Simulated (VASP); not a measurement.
# ZrSb2 (Fm-3m) in VASP: a series of runs, part 2 of 2

VASP 6.6.1. The steps go on from the part before.

## 3. Single point, r2SCAN

This run uses another cell than the first one, of 28.52 Å³/atom.

The input, POSCAR:

```
ZrSb2
1.0
    0.0000000000      3.4973357557      3.4973357557
    3.4973357557      0.0000000000      3.4973357557
    3.4973357557      3.4973357557      0.0000000000
Zr Sb
1 2
Direct
    0.0000000000      0.0000000000      0.0000000000
    0.2500000000      0.2500000000      0.2500000000
    0.7500000000      0.7500000000      0.7500000000
```

The input, INCAR.step1:

```
SYSTEM = ZrSb2
PREC = Accurate ; ENCUT = 520
ISMEAR = 0 ; SIGMA = 0.1
LREAL = .False. ; LASPH = .True.
NELM = 100 ; NBANDS = 18
GGA = PE ; ALGO = Normal
EDIFF = 1E-4 ; LWAVE = .True.
LCHARG = .False.
```

The input, INCAR.step2:

```
SYSTEM = ZrSb2
PREC = Accurate ; ENCUT = 520
EDIFF = 1E-6 ; ISMEAR = 0
SIGMA = 0.1 ; LREAL = .False.
LASPH = .True. ; NELM = 100
ALGO = Normal ; ISIF = 2
LWAVE = .False. ; LCHARG = .True.
METAGGA = R2SCAN ; LMIXTAU = .True.
LELF = .True. ; LVHAR = .True.
NBANDS = 18 ; ISTART = 1
```

The input, KPOINTS:

```
regular mesh
0
Gamma
  4 4 4
  0 0 0
```

Potentials or basis: VASP PAW PBE potentials, release 64 (Zr_sv, Sb).

On the command line:

```bash
$ cat potpaw_PBE.64/Zr_sv/POTCAR potpaw_PBE.64/Sb/POTCAR > POTCAR
$ cp INCAR.step1 INCAR
$ mpirun -np 1 vasp_std > vasp.out
$ cp INCAR.step2 INCAR
$ mpirun -np 1 vasp_std > vasp.out
```

OUTCAR:

```text
SYSTEM = ZrSb2
   PREC = Accurate
   ENCUT = 520
   EDIFF = 1E-6
   ISMEAR = 0
   LREAL = .False.
   LASPH = .True.
   NELM = 100
   ISIF = 2
   METAGGA = R2SCAN
   ISTART = 1

 ion  position               nearest neighbor table
   1  0.000  0.000  0.000-   3 3.03   3 3.03   3 3.03   2 3.03   3 3.03   2 3.03   2 3.03   2 3.03

   2  0.250  0.250  0.250-   1 3.03   1 3.03   1 3.03   1 3.03   3 3.50   3 3.50   3 3.50   3 3.50
                             3 3.50   3 3.50
   3  0.750  0.750  0.750-   1 3.03   1 3.03   1 3.03   1 3.03   2 3.50   2 3.50   2 3.50   2 3.50
                             2 3.50   2 3.50
[... 348 lines left out ...]
  Direction    XX          YY          ZZ          XY          YZ          ZX
  --------------------------------------------------------------------------------------
  -------------------------------------------------------------------------------------
  Total        0.0781604      0.0781604      0.0781604     -0.0000000      0.0000000     -0.0000000
  in kB        1.4637109      1.4637109      1.4637109     -0.0000000      0.0000000     -0.0000000
  external PRESSURE =       1.4637109 kB  Pullay stress =       0.0000000 kB

 VOLUME and BASIS-vectors are now :
 -----------------------------------------------------------------------------
  energy-cutoff  :      520.00
  volume of cell :       85.55
      direct lattice vectors                 reciprocal lattice vectors
     0.000000000  3.497335756  3.497335756    -0.142965970  0.142965970  0.142965970
     3.497335756  0.000000000  3.497335756     0.142965970 -0.142965970  0.142965970
     3.497335756  3.497335756  0.000000000     0.142965970  0.142965970 -0.142965970

 POSITION                                       TOTAL-FORCE (eV/Angst)
 -----------------------------------------------------------------------------------
      0.00000      0.00000      0.00000        -0.000000      0.000000     -0.000000
      1.74867      1.74867      1.74867         0.000000     -0.000000     -0.000000
      5.24600      5.24600      5.24600         0.000000     -0.000000      0.000000
 -----------------------------------------------------------------------------------
    total drift:                               -0.000000      0.000000      0.000000

  FREE ENERGIE OF THE ION-ELECTRON SYSTEM (eV)
  ---------------------------------------------------
  free  energy   TOTEN  =       -74.8289525276 eV

  energy  without entropy=      -74.8192904758  energy(sigma->0) =      -74.82412150
```

OUTCAR.step1:

```text
SYSTEM = ZrSb2
   PREC = Accurate
   ENCUT = 520
   ISMEAR = 0
   LREAL = .False.
   LASPH = .True.
[... 377 lines left out ...]
      0.00000      0.00000      0.00000        -0.000000     -0.000000      0.000000
      1.74867      1.74867      1.74867        -0.000000      0.000000      0.000000
      5.24600      5.24600      5.24600         0.000000      0.000000     -0.000000
 -----------------------------------------------------------------------------------
    total drift:                               -0.000000      0.000000      0.000000

  FREE ENERGIE OF THE ION-ELECTRON SYSTEM (eV)
  ---------------------------------------------------
  free  energy   TOTEN  =       -17.2705368591 eV

  energy  without entropy=      -17.2608726047  energy(sigma->0) =      -17.26570473
```

Run time: 32 s. Hardware: 1 thread of Intel Xeon 8481C, shared host; peak memory 0.26 GiB.

Results:

```
Free energy            : -74.8290 eV
Pressure               : 0.1 GPa
Band gap on the k mesh : zero (bands 11 and 12 overlap by 1.54 eV)
```

Levels at points of the mesh, in eV from the Fermi level:
```
           k point  band 7  band 8  band 9  band 10  band 11  band 12  band 13  band 14  band 15  band 16
(0.00, 0.00, 0.00)   -3.60   -3.60   -3.60     0.78     0.78     1.64     1.64     1.64     4.39     4.39
(0.50, 0.00, 0.00)   -2.74   -2.74   -1.76    -1.08    -1.08    -0.75     1.07     1.07     3.08     5.07
(0.50, 0.50, 0.00)   -5.20   -3.20   -3.20    -0.35    -0.35     0.50     1.48     3.08     3.88     5.32
```

Caveat: the k points lie up to 0.39 Å⁻¹ apart, too coarse for converged energies and pressures of a metal; the PAW data sets were made with another functional, which shifts forces and pressure a little; spin-orbit coupling is left out, which moves the levels of the heavy elements.
